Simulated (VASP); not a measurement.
Entries from a set of simulations; values are calculated unless marked as measured.

```xyz
6
Lattice="3.598 0.000 0.000 -1.799 3.116 0.000 0.000 0.000 27.302" Properties=species:S:1:pos:R:3 subject="A slab model of 1T-ZrS2 bilayer, AB" method="PBEsol with D3(BJ); plane waves and PAW (S, Zr_sv) (and 1 further level or step)" program="VASP 6.6.1" settings_of_one_run="PAW datasets (S, Zr_sv), PAW release PBE 64, 12×12×1 k-mesh, ENCUT 400 eV, ISMEAR -1, SIGMA 0.05 eV" notes="Values taken over the cell’s volume include its vacuum. Semilocal band edges put the ionisation potential too low and the gap too small." ionisation_potential_of_the_clean_slab="6.27 eV" polarisability_per_area_of_the_slab_or_monolayer="0.769 Å"
S     1.799    1.039    9.332
S     0.000    2.077   12.254
S     0.000    0.000   15.047
S     1.799    1.039   17.969
Zr    0.000    0.000   10.795
Zr    0.000    2.077   16.507
```

Measured cost of this study's runs, whether or not they are used above (VASP, PBEsol+D3(BJ), ZrS2, 6 atoms, k-mesh 12×12×1), all on 2 MPI ranks of AMD EPYC 7R43 (Zen 3), shared host:

| run | cutoff | runs | wall time |
| --- | --- | --- | --- |
| cell relaxation | 400 eV | 1 | 13 min |
| SCF, bands and DOS | 340 eV | 1 | 1.9 min |
| SCF | 340 eV | 2 | 61 to 67 s each |

[Lines on the potential files, build, host, timing and source positions are cut from VASP's logs without a mark.]

[Logs are printed without paths, hosts, clocks, repeated set-up lines and the standing remarks that a program may print on its own settings, such as how far it seeks lower states.]

[Hosts, paths, dates, database ids (printed as entryN), source tags and the programs' standing remarks are cut or masked in the printed files.]

[Runs that stopped without an error message from VASP are left out.]

[In band tables of VASP the shares of atoms and orbitals are scaled to a sum of 1 inside the atoms' spheres.]
